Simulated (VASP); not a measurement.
CrAs (space group P6_3/mmc): computed properties

Computed with LDA (Ceperley-Alder, Perdew-Zunger), VASP's LDA PAW potentials (set 64) (plane waves; VASP).

space group: P6_3/mmc (194)
cell: a = b = 3.453 Å, c = 5.523 Å, α = β = 90.00°, γ = 120.00°
volume per atom: 14.26 Å^3/atom
band gap (over mesh and band path): none (metal, semimetal or under 0.01 eV)
cell moment: 3.08 μB
band gap with spin-orbit coupling: none (metallic)
density: 7.39 g/cm³

```
CrAs
1.0
    3.45333     0.00000     0.00000
   -1.72666     2.99067     0.00000
    0.00000     0.00000     5.52315
Cr As
2 2
Direct
  0.00000   0.00000   0.00000
  0.00000   0.00000   0.50000
  0.33333   0.66667   0.25000
  0.66667   0.33333   0.75000
```

The run is ferromagnetic, with the Cr moments parallel; antiferromagnetic orders aren't compared here. Real CrAs at low temperature is orthorhombic (MnP type) with a helical antiferromagnetic order, so this NiAs-type ferromagnet isn't its ground state.

The structure comes from a computed database's CrAs entry (P6_3/mmc); how it stands against other phases isn't given here. It was relaxed first, which changed the volume by -16 %. Symmetry was kept, so distortions that lower it aren't found.
